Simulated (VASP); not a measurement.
Method: modified Becke-Johnson potential (mBJ) with spin-orbit coupling, VASP's PBE PAW potentials (set 64) (plane waves; VASP).

The input files of a VASP run:

INCAR:
```
# general
SYSTEM    =Ga4As2P2
PREC      =Accurate
ENCUT     =400
LREAL     =F
LASPH     =T

# electronic loop
EDIFF     =1E-6
NELM      =200
ALGO      =Normal
LMAXMIX   =4
LMIXTAU   =T

# smearing
ISMEAR    =0
SIGMA     =0.05

# functional
METAGGA   =MBJ
GGA_COMPAT=F

# spin
MAGMOM    =24*0
LSORBIT   =T

# ions
ISIF      =0

# output
LWAVE     =F
LCHARG    =F
```

KPOINTS:
```
Automatic mesh
0
Gamma
4 4 4
0 0 0
```

### POSCAR
```
Ga4As2P2
1
    5.6183520540     0.0000000000     0.0000000000
    0.0000000000     5.6183520540     0.0000000000
    0.0000000000     0.0000000000     5.6205351121
Ga P As
4 2 2
Direct
  0.0000000000   0.0000000000   0.0090787219
  0.5000000000   0.5000000000   0.0090787219
  0.5000000000   0.0000000000   0.4909212781
  0.0000000000   0.5000000000   0.4909212781
  0.2500000000   0.2500000000   0.2500000000
  0.7500000000   0.7500000000   0.2500000000
  0.7500000000   0.2500000000   0.7500000000
  0.2500000000   0.7500000000   0.7500000000
```

POTCAR, in this order: Ga_d P As (PBE.64 set). Program: vasp_ncl. Read from the step before: WAVECAR.

Output

### OSZICAR
```
       N       E                     dE             d eps       ncg     rms          rms(c)
DAV:   1     0.700364415285E+03    0.70036E+03   -0.84839E+00  4524   0.290E+01    0.274E+00
DAV:   2     0.700032276748E+03   -0.33214E+00   -0.60418E+00  3276   0.143E+01    0.575E+00
DAV:   3     0.700292201493E+03    0.25992E+00   -0.50324E-01  4284   0.465E+00    0.549E+00
DAV:   4     0.700440677660E+03    0.14848E+00   -0.27884E-02  4124   0.891E-01    0.543E+00
DAV:   5     0.701334723886E+03    0.89405E+00   -0.19065E-01  3386   0.172E+00    0.370E+00
DAV:   6     0.704140826373E+03    0.28061E+01   -0.10110E+00  3312   0.442E+00    0.303E+00
DAV:   7     0.704624664458E+03    0.48384E+00   -0.14101E-01  4026   0.178E+00    0.313E+00
DAV:   8     0.704513699184E+03   -0.11097E+00   -0.84203E-03  3786   0.511E-01    0.271E+00
DAV:   9     0.704501498366E+03   -0.12201E-01   -0.43964E-02  3432   0.941E-01    0.172E+00
DAV:  10     0.704322870127E+03   -0.17863E+00   -0.88954E-02  3420   0.109E+00    0.545E-01
DAV:  11     0.704117776925E+03   -0.20509E+00   -0.28563E-02  4156   0.737E-01    0.491E-01
DAV:  12     0.704131593291E+03    0.13816E-01   -0.11665E-03  3768   0.202E-01    0.557E-01
DAV:  13     0.704143614127E+03    0.12021E-01   -0.27680E-03  3556   0.238E-01    0.334E-01
DAV:  14     0.704120066412E+03   -0.23548E-01   -0.96694E-04  4166   0.218E-01    0.214E-01
DAV:  15     0.704110708365E+03   -0.93580E-02   -0.10771E-03  3710   0.225E-01    0.707E-02
DAV:  16     0.704098367786E+03   -0.12341E-01   -0.10882E-03  3652   0.205E-01    0.132E-01
DAV:  17     0.704132754479E+03    0.34387E-01   -0.94977E-05  4354   0.637E-02    0.521E-02
DAV:  18     0.704139216964E+03    0.64625E-02   -0.20749E-04  3522   0.110E-01    0.534E-02
DAV:  19     0.704136576079E+03   -0.26409E-02   -0.12014E-04  3644   0.718E-02    0.613E-02
DAV:  20     0.704146334820E+03    0.97587E-02   -0.46230E-05  3540   0.436E-02    0.227E-02
DAV:  21     0.704148880630E+03    0.25458E-02   -0.12718E-05  3242   0.176E-02    0.113E-02
DAV:  22     0.704150374406E+03    0.14938E-02   -0.20646E-06  2772   0.877E-03    0.966E-03
DAV:  23     0.704150719109E+03    0.34470E-03   -0.56805E-07  2066   0.489E-03    0.889E-03
DAV:  24     0.704148979687E+03   -0.17394E-02   -0.64900E-07  2190   0.514E-03    0.344E-03
DAV:  25     0.704148787797E+03   -0.19189E-03   -0.50768E-07  2006   0.362E-03    0.102E-03
DAV:  26     0.704148879617E+03    0.91821E-04   -0.22210E-07  1900   0.285E-03    0.131E-03
DAV:  27     0.704148603221E+03   -0.27640E-03   -0.11873E-07  1922   0.215E-03    0.950E-04
DAV:  28     0.704148672092E+03    0.68871E-04   -0.76150E-08  1910   0.150E-03    0.104E-03
DAV:  29     0.704148545873E+03   -0.12622E-03   -0.46977E-08  1922   0.121E-03    0.645E-04
DAV:  30     0.704148367293E+03   -0.17858E-03   -0.37956E-08  1898   0.106E-03    0.472E-04
DAV:  31     0.704148351402E+03   -0.15891E-04   -0.21845E-08  1910   0.824E-04    0.482E-04
DAV:  32     0.704148372416E+03    0.21014E-04   -0.84266E-09  1904   0.509E-04    0.335E-04
DAV:  33     0.704148381210E+03    0.87938E-05   -0.43482E-09  1904   0.344E-04    0.296E-04
DAV:  34     0.704148381258E+03    0.48010E-07   -0.25419E-09  1874   0.244E-04
   1 F= 0.70414838E+03 E0= 0.70414838E+03  d E =-.397444E-16  mag=    -0.0000     0.0000     0.0000
```

### OUTCAR
```
------------------------ aborting loop because EDIFF is reached ----------------------------------------
  volume of cell :      177.42
      direct lattice vectors                 reciprocal lattice vectors
     5.618352054  0.000000000  0.000000000     0.177988134  0.000000000  0.000000000
     0.000000000  5.618352054  0.000000000     0.000000000  0.177988134  0.000000000
     0.000000000  0.000000000  5.620535112     0.000000000  0.000000000  0.177919002
 POSITION                                       TOTAL-FORCE (eV/Angst)
 -----------------------------------------------------------------------------------
      0.00000      0.00000      0.05103        -0.000000     -0.000000     -0.328884
      2.80918      2.80918      0.05103        -0.000000      0.000000     -0.328884
      2.80918      0.00000      2.75924        -0.000000     -0.000000      0.328884
      0.00000      2.80918      2.75924         0.000000      0.000000      0.328884
      1.40459      1.40459      1.40513         0.000000     -0.000000      0.000000
      4.21376      4.21376      1.40513        -0.000000     -0.000000      0.000000
      4.21376      1.40459      4.21540         0.000000     -0.000000      0.000000
      1.40459      4.21376      4.21540         0.000000      0.000000      0.000000
 -----------------------------------------------------------------------------------
    total drift:                               -0.000000      0.000000     -0.000000
  FREE ENERGIE OF THE ION-ELECTRON SYSTEM (eV)
  ---------------------------------------------------
  free  energy   TOTEN  =       704.1483812577 eV

  energy  without entropy=      704.1483812577  energy(sigma->0) =      704.14838126

     CMBJ =    1.0000

     CMBJA=   -0.0120

     CMBJB=    1.0230

     CMBJE=    0.5000

    CMBJ =    1.2246

 Ion:    1  E_soc:     -0.0107674

 Ion:    2  E_soc:     -0.0107674

 Ion:    3  E_soc:     -0.0107674

 Ion:    4  E_soc:     -0.0107674

 Ion:    5  E_soc:     -0.0008797

 Ion:    6  E_soc:     -0.0008797

 Ion:    7  E_soc:     -0.0216178

 Ion:    8  E_soc:     -0.0216178
```
(Selected blocks of OUTCAR.)

File OUTCAR:
```
 val. band max:        3.9763848210   @ k =   0.0000   0.0000   0.0000

 cond. band min:       5.7955431584   @ k =   0.0000   0.0000   0.0000


 Fermi energy:         4.2504157318

 k-point     1 :       0.0000    0.0000    0.0000
  band No.  band energies     occupation
      1     -11.1831      1.00000
      2     -11.1831      1.00000
      3     -11.1791      1.00000
      4     -11.1791      1.00000
      5     -11.1763      1.00000
      6     -11.1763      1.00000
      7     -11.1437      1.00000
      8     -11.1437      1.00000
      9     -11.1437      1.00000
     10     -11.1437      1.00000
     11     -11.1247      1.00000
     12     -11.1247      1.00000
     13     -11.1193      1.00000
     14     -11.1193      1.00000
     15     -11.1142      1.00000
     16     -11.1142      1.00000
     17     -10.7365      1.00000
     18     -10.7365      1.00000
     19     -10.7342      1.00000
     20     -10.7342      1.00000
     21     -10.7329      1.00000
     22     -10.7329      1.00000
     23     -10.7265      1.00000
     24     -10.7265      1.00000
     25     -10.6468      1.00000
     26     -10.6468      1.00000
     27     -10.6467      1.00000
     28     -10.6467      1.00000
     29     -10.6457      1.00000
     30     -10.6457      1.00000
     31     -10.6437      1.00000
     32     -10.6437      1.00000
     33     -10.6435      1.00000
     34     -10.6435      1.00000
     35     -10.6389      1.00000
     36     -10.6389      1.00000
     37     -10.6337      1.00000
     38     -10.6337      1.00000
     39     -10.6296      1.00000
     40     -10.6296      1.00000
     41      -8.2304      1.00000
     42      -8.2304      1.00000
     43      -5.8256      1.00000
     44      -5.8256      1.00000
     45      -5.7409      1.00000
     46      -5.7409      1.00000
     47      -5.6557      1.00000
     48      -5.6557      1.00000
     49      -2.3737      1.00000
     50      -2.3737      1.00000
     51      -2.3534      1.00000
...
```

mBJ is a potential without an energy functional, so only the levels count.

The cell's shape comes from a PBE relaxation. It is a small ordered model of the GaAs–GaP alloy. In this eight-atom cell the X points of the zinc-blende zone fold onto Γ, so band edges that both lie at Γ don't show that the gap is direct.
